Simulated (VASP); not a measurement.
Given:

```
CELL_PARAMETERS angstrom
      4.41542     0.00000     0.00000
      0.00000     4.41542     0.00000
      0.00000     0.00000     4.41542
ATOMIC_POSITIONS crystal
  Ti 0.00000 0.00000 0.00000
  C  0.50000 0.50000 0.50000
  C  0.00000 0.00000 0.50000
  C  0.00000 0.50000 0.00000
  C  0.50000 0.00000 0.00000
  Nb 0.50000 0.50000 0.00000
  Nb 0.50000 0.00000 0.50000
  Nb 0.00000 0.50000 0.50000
```

Calculation: PBEsol GGA, VASP's PBE PAW potentials (set 64) (plane waves; VASP). Numerical set-up: 520 eV cut-off, 9×9×9 Γ-centred mesh, tetrahedra with Blöchl corrections, potentials Ti_sv C Nb_sv.

Task: Tabulate the total density of states (states/eV per cell) against energy (eV; zero at the valence-band maximum or, without a gap, the Fermi level).

Result: 
(E (eV), DOS (states/eV)): (-9.91, 0.85); (-9.31, 0.00); (-8.82, 0.00); (-8.23, 0.00); (-7.74, 0.00); (-7.14, 0.52); (-6.55, 1.69); (-6.06, 3.04); (-5.47, 4.05); (-4.87, 4.90); (-4.38, 10.7); (-3.79, 8.76); (-3.20, 4.76); (-2.70, 2.67); (-2.11, 1.84); (-1.62, 0.74); (-1.03, 1.79); (-0.43, 2.67); (0.06, 2.72); (0.65, 3.33); (1.14, 5.50)The table stops here because the run held only 40 bands: higher up, the computed density misses states and falls to zero, which is no real gap.
Within 2 eV below the Fermi level the largest weight inside VASP's projection spheres is Nb d, then C p.

The structure was generated: Nb3TiC4 was put into an ordered model structure (Pm-3m), which need not be its known phase. It was relaxed first. The electron count is odd and the run is not spin-polarised, which forces a metal.
